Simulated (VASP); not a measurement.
# LuSe (I4/mmm) in VASP: further runs, part 2 of 3

VASP 6.6.1. Earlier steps stand in the parts before.

## (4) Single point, PBEsol (20.82 Å³/atom)

This run uses another cell than the first one, of 20.82 Å³/atom.

Contents of INCAR:

```
SYSTEM = LuSe
PREC = Accurate
ENCUT = 520
EDIFF = 1E-6
ISMEAR = 0
SIGMA = 0.15
LREAL = .False.
LASPH = .True.
NELM = 100
ALGO = Normal
ISIF = 2
LWAVE = .False.
LCHARG = .False.
GGA = PS
NBANDS = 22
```

Contents of KPOINTS:

```
Automatic mesh
0
Gamma
  16 16 16
  0 0 0
```

Contents of POSCAR:

```
LuSe
1.0
    0.0000000000      2.8002916686      2.6546765018
    2.8002916686      0.0000000000      2.6546765018
    2.8002916686      2.8002916686      0.0000000000
Lu Se
1 1
Direct
    0.5000000000      0.5000000000      0.5000000000
    0.0000000000      0.0000000000      0.0000000000
```

Potentials or basis: VASP PAW PBE potentials, release 64 (Lu, Se).

Command:

```
$ cat potpaw_PBE.64/Lu/POTCAR potpaw_PBE.64/Se/POTCAR > POTCAR
$ mpirun -np 1 vasp_std > vasp.out
```

OUTCAR:

```text
SYSTEM = LuSe
   PREC = Accurate
   ENCUT = 520
   EDIFF = 1E-6
   ISMEAR = 0
   LREAL = .False.
   LASPH = .True.
   NELM = 100
   ISIF = 2
   GGA = PS

 ion  position               nearest neighbor table
   1  0.500  0.500  0.500-   2 2.65   2 2.65   2 2.80   2 2.80   2 2.80   2 2.80
   2  0.000  0.000  0.000-   1 2.65   1 2.65   1 2.80   1 2.80   1 2.80   1 2.80

  LATTYP: Found a body centered tetragonal cell.
 ALAT       =     3.9602104563
 C/A-ratio  =     1.3406744571

  Lattice vectors:

 A1 = (   0.0000000000,  -2.8002916686,  -2.6546765018)
 A2 = (   0.0000000000,   2.8002916686,  -2.6546765018)
 A3 = (   2.8002916686,   0.0000000000,   2.6546765018)

Analysis of symmetry for initial positions (statically):
=====================================================================
 Subroutine PRICEL returns:
 Original cell was already a primitive cell.

 Routine SETGRP: Setting up the symmetry group for a
 body centered tetragonal supercell.

 Subroutine GETGRP returns: Found 16 space group operations
 (whereof 16 operations were pure point group operations)
 out of a pool of 16 trial point group operations.

The static configuration has the point symmetry D_4h.

Analysis of symmetry for dynamics (positions and initial velocities):
=====================================================================
 Subroutine PRICEL returns:
 Original cell was already a primitive cell.

 Routine SETGRP: Setting up the symmetry group for a
 body centered tetragonal supercell.

 Subroutine GETGRP returns: Found 16 space group operations
 (whereof 16 operations were pure point group operations)
 out of a pool of 16 trial point group operations.

The dynamic configuration has the point symmetry D_4h.

 Subroutine INISYM returns: Found 16 space group operations
 (whereof 16 operations are pure point group operations),
 and found     1 'primitive' translations

----------------------------------------------------------------------------------------

                                     Primitive cell

  volume of cell :      41.6340

  direct lattice vectors                    reciprocal lattice vectors
     0.000000000  2.800291669  2.654676502    -0.178552829  0.178552829  0.188346866
     2.800291669  0.000000000  2.654676502     0.178552829 -0.178552829  0.188346866
     2.800291669  2.800291669  0.000000000     0.178552829  0.178552829 -0.188346866

  length of vectors
     3.858619022  3.858619022  3.960210456     0.315018678  0.315018678  0.315018678

  position of ions in fractional coordinates (direct lattice)
     0.500000000  0.500000000  0.500000000
     0.000000000  0.000000000  0.000000000

  ion indices of the primitive-cell ions
   primitive index   ion index
                 1           1
                 2           2

----------------------------------------------------------------------------------------

 KPOINTS: Automatic mesh

Automatic generation of k-mesh.
 Grid dimensions read from file:
 generate k-points for:   16   16   16

 Generating k-lattice:

  Cartesian coordinates                     Fractional coordinates (reciprocal lattice)
    -0.011159552  0.011159552  0.011771679     0.062500000  0.000000000  0.000000000
     0.011159552 -0.011159552  0.011771679     0.000000000  0.062500000  0.000000000
     0.011159552  0.011159552 -0.011771679     0.000000000  0.000000000  0.062500000

  Length of vectors
     0.019688667  0.019688667  0.019688667

  Shift w.r.t. Gamma in fractional coordinates (k-lattice)
     0.000000000  0.000000000  0.000000000

 Subroutine IBZKPT returns following result:
 ===========================================

 Found    349 irreducible k-points:

 Following reciprocal coordinates:
            Coordinates               Weight
  0.000000  0.000000  0.000000      1.000000
  0.062500  0.000000  0.000000      8.000000
  0.125000  0.000000  0.000000      8.000000
  0.187500  0.000000  0.000000      8.000000
  0.250000  0.000000  0.000000      8.000000
  0.312500  0.000000  0.000000      8.000000
[... 16 lines left out ...]
 -0.125000  0.062500  0.000000      8.000000
 -0.062500  0.062500  0.000000      4.000000
 [... further k-points ...]
   k-points           NKPTS =    349   k-points in BZ     NKDIM =    349   number of bands    NBANDS=     22
   number of dos      NEDOS =    301   number of ions     NIONS =      2
   total plane-waves  NPLWV =  27000
   dimension x,y,z NGX =    30 NGY =   30 NGZ =   30
   dimension x,y,z NGXF=    60 NGYF=   60 NGZF=   60
   ions per type =               1   1
   NGX,Y,Z   is equivalent  to a cutoff of  12.93, 12.93, 12.59 a.u.
   NGXF,Y,Z  is equivalent  to a cutoff of  25.85, 25.85, 25.19 a.u.
 SYSTEM =  LuSe
   PREC   = accura    normal or accurate (medium, high low for compatibility)
   ISTART =      0    job   : 0-new  1-cont  2-samecut
   ICHARG =      2    charge: 1-file 2-atom 10-const
   ISPIN  =      1    spin polarized calculation?
   LNONCOLLINEAR =      F non collinear calculations
   LSORBIT =      F    spin-orbit coupling
   LASPH  =      T    aspherical Exc in radial PAW
   ENCUT  =  520.0 eV  38.22 Ry    6.18 a.u.   7.17  7.17  7.36*2*pi/ulx,y,z
   NELM   =    100;   NELMIN=  2; NELMDL= -5     # of ELM steps
   EDIFF  = 0.1E-05   stopping-criterion for ELM
   LREAL  =      F    real-space projection
   EDIFFG = 0.1E-04   stopping-criterion for IOM
   NSW    =      0    number of steps for IOM
   IBRION =     -1    ionic relax: 0-MD 1-quasi-New 2-CG
   NFREE  =      0    steps in history (QN), initial steepest desc. (CG)
   ISIF   =      2    stress and relaxation
   ISYM   =      2    0-nonsym 1-usesym 2-fastsym
   POTIM  = 0.5000    time-step for ionic-motion
   TEBEG  =    0.0;   TEEND  =   0.0 temperature during run
   PSTRESS=    0.0 pullay stress
   NELECT =      31.0000    total number of electrons
   NUPDOWN=      -1.0000    fix difference up-down
   EMIN   =  10.00;   EMAX   =-10.00  energy-range for DOS
   EFERMI =   0.00;   METHOD = LEGACY
   ISMEAR =     0;   SIGMA  =   0.15  broadening in eV -4-tet -1-fermi 0-gaus
   EFERMI_NEDOS =   21; number of points for ismear=-14 and -15
   IALGO  =     38    algorithm
   IMIX   =      4    mixing-type and parameters
     AMIX     =   0.40;   BMIX     =  1.00
     AMIX_MAG =   1.60;   BMIX_MAG =  1.00
  volume/ion in A,a.u.               =      20.82       140.48
  Fermi-wavevector in a.u.,A,eV,Ry     =   1.483814  2.804001 29.955986  2.201703
  Thomas-Fermi vector in A             =   2.597428
   LORBIT       =      0    0 simple, 1 ext, 2 COOP (PROOUT), +10 PAW based schemes
   GGA     = PS    functional components
   LHFCALC =     F    Hartree Fock is set to
   AEXX    =    0.0000 exact exchange contribution
   IVDW    =     0    specifies the selected vdW correction
   LEPSILON=     F    determine dielectric tensor
   LRPA    =     F    only Hartree local field effects (RPA)
 non-spin polarized calculation
 Gauss-broadening in eV      SIGMA  =   0.15
  energy-cutoff  :      520.00
  volume of cell :       41.63
 maximum number of plane-waves:      1138
 NGX is ok and might be reduce to    30
   NGX = 15   NGY = 15   NGZ = 15

 number of electron      31.0000000 magnetization

 Free energy of the ion-electron system (eV)
  ---------------------------------------------------
  ext. energy  EPLUGINS =         0.00000000
  ---------------------------------------------------
  free energy    TOTEN  =       -11.95829825 eV

  energy without entropy =      -11.94895743  energy(sigma->0) =      -11.95362784

 E-fermi :   6.0109     XC(G=0): -11.4484

 val. band max:        5.9985537020   @ k =  -0.1250   0.0625   0.1875
 cond. band min:       6.0145107539   @ k =  -0.3125   0.3750   0.0625
 fundamental gap:      0.0159570519
 Fermi energy:         6.0108870354

 k-point     1 :       0.0000    0.0000    0.0000
  band No.  band energies     occupation
      1     -51.1998      2.00000
      2     -21.8889      2.00000
      3     -21.8762      2.00000
      4     -21.8762      2.00000
      5     -10.0281      2.00000
      6      -0.1434      2.00000
[... 14 lines left out ...]
     21       7.3711      0.00000
     22      12.5955      0.00000
[... 552 lines left out ...]
  band No.  band energies     occupation
      1     -51.1992      2.00000
      2     -21.8950      2.00000
      3     -21.8949      2.00000
      4     -21.8773      2.00000
      5      -9.9195      2.00000
      6      -0.1630      2.00000
[... 14 lines left out ...]
     21       7.5436      0.00000
     22      13.0725      0.00000

 [... further k-points ...]

------------------------ aborting loop because EDIFF is reached ----------------------------------------

  FORCE on cell =-STRESS in cart. coord.  units (eV):
  Direction    XX          YY          ZZ          XY          YZ          ZX
  --------------------------------------------------------------------------------------
  -------------------------------------------------------------------------------------
  Total       -0.2262740     -0.2262740      3.5531130      0.0000000      0.0000000      0.0000000
  in kB       -8.7075721     -8.7075721    136.7324074      0.0000000      0.0000000      0.0000000
  external PRESSURE =      39.7724211 kB  Pullay stress =       0.0000000 kB

 VOLUME and BASIS-vectors are now :
 -----------------------------------------------------------------------------
  energy-cutoff  :      520.00
  volume of cell :       41.63
      direct lattice vectors                 reciprocal lattice vectors
     0.000000000  2.800291669  2.654676502    -0.178552829  0.178552829  0.188346866
     2.800291669  0.000000000  2.654676502     0.178552829 -0.178552829  0.188346866
     2.800291669  2.800291669  0.000000000     0.178552829  0.178552829 -0.188346866

 POSITION                                       TOTAL-FORCE (eV/Angst)
 -----------------------------------------------------------------------------------
      2.80029      2.80029      2.65468         0.000000      0.000000     -0.000000
      0.00000      0.00000      0.00000         0.000000     -0.000000      0.000000
 -----------------------------------------------------------------------------------
    total drift:                                0.000000     -0.000000      0.000000

  FREE ENERGIE OF THE ION-ELECTRON SYSTEM (eV)
  ---------------------------------------------------
  free  energy   TOTEN  =       -11.9582982465 eV

  energy  without entropy=      -11.9489574257  energy(sigma->0) =      -11.95362784
```

OSZICAR:

```text
N       E                     dE             d eps       ncg     rms          rms(c)
DAV:   1     0.142064026744E+03    0.14206E+03   -0.12384E+04 20512   0.433E+03
DAV:   2     0.178840385083E+01   -0.14028E+03   -0.13279E+03 17454   0.496E+02
DAV:   3    -0.116010884514E+02   -0.13389E+02   -0.13170E+02 21550   0.890E+01
DAV:   4    -0.121514517823E+02   -0.55036E+00   -0.54469E+00 21774   0.149E+01
DAV:   5    -0.121660271125E+02   -0.14575E-01   -0.14568E-01 20526   0.230E+00    0.648E+00
DAV:   6    -0.119916458348E+02    0.17438E+00   -0.36280E-01 25444   0.273E+01    0.363E+00
DAV:   7    -0.119610806876E+02    0.30565E-01   -0.17130E-01 23778   0.444E+00    0.926E-01
DAV:   8    -0.119583178344E+02    0.27629E-02   -0.15793E-02 25090   0.259E+00    0.145E-01
DAV:   9    -0.119582574754E+02    0.60359E-04   -0.15030E-03 24406   0.589E-01    0.721E-02
DAV:  10    -0.119582977186E+02   -0.40243E-04   -0.14084E-04 23962   0.169E-01    0.204E-02
DAV:  11    -0.119582982537E+02   -0.53508E-06   -0.14375E-05 25994   0.659E-02    0.561E-03
DAV:  12    -0.119582982465E+02    0.71159E-08   -0.15429E-06 15020   0.122E-02
   1 F= -.11958298E+02 E0= -.11953628E+02  d E =-.934082E-02
```

stdout:

```text
POSCAR found type information on POSCAR LuSe
 POSCAR found :  2 types and       2 ions
 scaLAPACK will be used
 -----------------------------------------------------------------------------
|                                                                             |
|                                                                             |
|     You enforced a specific xc type in the INCAR file but a different       |
|     I HOPE YOU KNOW WHAT YOU ARE DOING!                                     |
|                                                                             |
 -----------------------------------------------------------------------------

 LDA part: xc-table for (Slater+PW92), standard interpolation
 POSCAR, INCAR and KPOINTS ok, starting setup
 FFT: planning ... GRIDC
 FFT: planning ... GRID_SOFT
 FFT: planning ... GRID
 WAVECAR not read
 entering main loop
```

Wall time 3.5 min (1 thread of AMD EPYC 9R45 (Zen 5), shared host); peak memory 0.42 GiB.

Results:

- Free energy: -11.9583 eV
- Pressure: 4.0 GPa
- Band gap on the k mesh: zero (an odd number of electrons rules out a gap without spin polarisation)

Stress tensor (GPa, compression positive):
```
-0.87  0.00  0.00
 0.00 -0.87  0.00
 0.00  0.00 13.67
```

Levels at points of the mesh, in eV from the Fermi level:
| k point | band 13 | band 14 | band 15 | band 16 | band 17 | band 18 | band 19 | band 20 |
| --- | --- | --- | --- | --- | --- | --- | --- | --- |
| (0.00, 0.00, 0.00) | -2.91 | -2.91 | -2.73 | -0.45 | -0.45 | 0.07 | 0.10 | 0.52 |
| (0.50, 0.00, 0.00) | -5.94 | -5.30 | -5.29 | 1.66 | 2.64 | 2.83 | 2.96 | 5.39 |
| (0.50, 0.50, 0.00) | -5.85 | -4.19 | -4.19 | -2.57 | 1.25 | 2.17 | 3.86 | 3.86 |
| (0.50, 0.00, 0.50) | -5.95 | -3.90 | -3.89 | -2.54 | 1.26 | 2.09 | 3.76 | 4.12 |

Caveat: the stress differs along the axes, from -1 to 14 GPa; the PAW data sets were made with another functional, which shifts forces and pressure a little; spin-orbit coupling is left out, which moves the levels of the heavy elements.

## (5) Single point, PBEsol (21.39 Å³/atom)

This run uses another cell than the first one, of 21.39 Å³/atom.

Contents of INCAR:

```
SYSTEM = LuSe
  PREC = Accurate
  ENCUT = 520
  EDIFF = 1E-7
  ISMEAR = 0
  SIGMA = 0.15
  LREAL = .False.
  LASPH = .True.
  NELM = 100
  ALGO = Normal
  ISIF = 2
  LWAVE = .False.
  LCHARG = .False.
  GGA = PS
  NBANDS = 22
```

Contents of KPOINTS:

```
regular mesh
0
Gamma
  16 16 16
  0 0 0
```

Contents of POSCAR:

```
LuSe
1.0
    0.0000000000      2.8131220231      2.7025663276
    2.8131220231      0.0000000000      2.7025663276
    2.8131220231      2.8131220231      0.0000000000
Lu Se
1 1
Direct
    0.5000000000      0.5000000000      0.5000000000
    0.0000000000      0.0000000000      0.0000000000
```

Command:

```
$ cat potpaw_PBE.64/Lu/POTCAR potpaw_PBE.64/Se/POTCAR > POTCAR
$ mpirun -np 1 vasp_std > vasp.out
```

Wall time 3.7 min (1 thread of Intel Xeon 6975P-C (Granite Rapids), shared host); peak memory 0.46 GiB.

The run converged. Its results:

* Free energy: -12.0035 eV
* Pressure: 0.9 GPa
* Band gap on the k mesh: zero (an odd number of electrons rules out a gap without spin polarisation)

Stress tensor (GPa, compression positive):
```
-2.24  0.00  0.00
 0.00 -2.24  0.00
 0.00  0.00  7.15
```

Levels at points of the mesh, in eV from the Fermi level:
```
           k point  band 14  band 15  band 16  band 17  band 18  band 19
(0.00, 0.00, 0.00)    -2.94    -2.83    -0.38    -0.38     0.00     0.09
(0.50, 0.00, 0.00)    -5.22    -5.21     1.60     2.59     2.72     2.83
(0.50, 0.50, 0.00)    -4.17    -4.17    -2.47     1.11     2.08     3.77
(0.50, 0.00, 0.50)    -3.96    -3.96    -2.46     1.16     1.99     3.69
```

Caveat: the stress differs along the axes, from -2 to 7 GPa; the PAW data sets were made with another functional, which shifts forces and pressure a little; spin-orbit coupling is left out, which moves the levels of the heavy elements.

[end of part 2 of 3]

The gap in the log of VASP goes by the Fermi energy; the results here count the filled bands.